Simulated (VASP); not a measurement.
Method: PBE GGA + U (Dudarev), VASP's PBE PAW potentials (set 64) (plane waves; VASP).

Input for VASP

**INCAR**
```
SYSTEM = CoO
PREC = Accurate
ENCUT = 520
EDIFF = 1E-7
NELM = 100
ALGO = Normal
LREAL = .FALSE.
LASPH = .TRUE.
ISMEAR = -5
GGA = PE
LDAU = .TRUE.
LDAUTYPE = 2
LDAUL = 2 -1
LDAUU = 3.32 0
LDAUJ = 0 0
LDAUPRINT = 1
LMAXMIX = 4
ISPIN = 2
LORBIT = 10
LWAVE = .FALSE.
LCHARG = .TRUE.
GGA_COMPAT = .FALSE.
```

KPOINTS:
```
Automatic
0
gamma
 16 16 16
```

**POSCAR**
```
CoO
1
    1.5187653372     0.8768600708     2.4194793842
   -1.5187653372     0.8768600708     2.4194793842
   -0.0000000000    -1.7537191412     2.4194793872
Co O
1 1
Direct
  0.0000000000   0.0000000000   0.0000000000
  0.5000000000   0.5000000000   0.5000000000
```

POTCAR, in this order: Co O (PBE.64 set). Program: vasp_std. The INCAR's line for the spin-polarised start is left out here.

What VASP printed:

### OSZICAR
```
       N       E                     dE             d eps       ncg     rms          rms(c)
DAV:   1     0.856540651413E+02    0.85654E+02   -0.75978E+03 22041   0.140E+03
DAV:   2    -0.735230831052E+01   -0.93006E+02   -0.81549E+02 23565   0.269E+02
DAV:   3    -0.131699356561E+02   -0.58176E+01   -0.57217E+01 24274   0.786E+01
DAV:   4    -0.132403429695E+02   -0.70407E-01   -0.70363E-01 24446   0.845E+00
DAV:   5    -0.132421742508E+02   -0.18313E-02   -0.18312E-02 24605   0.139E+00    0.156E+01
DAV:   6    -0.117621094658E+02    0.14801E+01   -0.21041E+01 26773   0.866E+01    0.179E+01
DAV:   7    -0.112570002833E+02    0.50511E+00   -0.53056E+00 23889   0.560E+01    0.818E+00
DAV:   8    -0.113101569406E+02   -0.53157E-01   -0.56364E-01 27884   0.141E+01    0.463E+00
DAV:   9    -0.114425024992E+02   -0.13235E+00   -0.10337E+00 30616   0.152E+01    0.174E+00
DAV:  10    -0.114550995124E+02   -0.12597E-01   -0.87925E-02 28216   0.846E+00    0.635E-01
DAV:  11    -0.114775604982E+02   -0.22461E-01   -0.43197E-02 28719   0.330E+00    0.422E-01
DAV:  12    -0.114839755189E+02   -0.64150E-02   -0.11348E-02 31578   0.135E+00    0.247E-01
DAV:  13    -0.114866207109E+02   -0.26452E-02   -0.47157E-03 31499   0.976E-01    0.179E-01
DAV:  14    -0.114880876695E+02   -0.14670E-02   -0.36088E-03 30269   0.954E-01    0.104E-01
DAV:  15    -0.114886497500E+02   -0.56208E-03   -0.30079E-03 28044   0.591E-01    0.281E-02
DAV:  16    -0.114886689592E+02   -0.19209E-04   -0.86337E-05 24634   0.110E-01    0.191E-02
DAV:  17    -0.114886716143E+02   -0.26551E-05   -0.11754E-05 28320   0.759E-02    0.951E-03
DAV:  18    -0.114886726779E+02   -0.10636E-05   -0.71011E-06 30020   0.236E-02    0.431E-03
DAV:  19    -0.114886724163E+02    0.26157E-06   -0.87052E-07 26430   0.129E-02    0.114E-03
DAV:  20    -0.114886724164E+02   -0.28422E-10   -0.64149E-08 11235   0.331E-03
   1 F= -.11488672E+02 E0= -.11488672E+02  d E =0.000000E+00  mag=     3.0000
```

OUTCAR:
```
------------------------ aborting loop because EDIFF is reached ----------------------------------------
  FORCE on cell =-STRESS in cart. coord.  units (eV):
  Direction    XX          YY          ZZ          XY          YZ          ZX
  --------------------------------------------------------------------------------------
  Total        0.0085398      0.0085398     -0.0232176      0.0000000     -0.0000000      0.0000000
  in kB        0.7077259      0.7077262     -1.9241273      0.0000000     -0.0000003      0.0000000
  external PRESSURE =      -0.1695584 kB  Pullay stress =       0.0000000 kB
  volume of cell :       19.33
      direct lattice vectors                 reciprocal lattice vectors
     1.518765337  0.876860071  2.419479384     0.329214782  0.190072208  0.137770659
    -1.518765337  0.876860071  2.419479384    -0.329214782  0.190072208  0.137770659
     0.000000000 -1.753719141  2.419479387     0.000000000 -0.380144416  0.137770738
 POSITION                                       TOTAL-FORCE (eV/Angst)
 -----------------------------------------------------------------------------------
      0.00000      0.00000      0.00000         0.000000     -0.000000      0.000000
      0.00000      0.00000      3.62922         0.000000      0.000000     -0.000000
 -----------------------------------------------------------------------------------
    total drift:                               -0.000000      0.000000     -0.000000
  FREE ENERGIE OF THE ION-ELECTRON SYSTEM (eV)
  ---------------------------------------------------
  free  energy   TOTEN  =       -11.4886724164 eV

  energy  without entropy=      -11.4886724164  energy(sigma->0) =      -11.48867242

 total charge

# of ion       s       p       d       tot
------------------------------------------
    1        0.298   0.363   7.142   7.802
    2        1.553   3.448   0.000   5.000
--------------------------------------------------
tot          1.851   3.810   7.142  12.803

 magnetization (x)

# of ion       s       p       d       tot
------------------------------------------
    1        0.021   0.017   2.688   2.725
    2        0.023   0.231   0.000   0.254
--------------------------------------------------
tot          0.044   0.248   2.688   2.979
```
(Selected blocks of OUTCAR.)

The run has a spin-polarised start. Other spin orders were not tried in this run. With one Co in the cell the order is ferromagnetic, and the solution has no gap; real CoO is an antiferromagnetic insulator at low temperature. For a metal the tetrahedron method with Blöchl corrections gives inexact stress and forces.

The structure comes from a computed database's CoO entry (R-3m); how it stands against other phases isn't given here. It was relaxed first. A gapless solution with U can be a metastable orbital state.
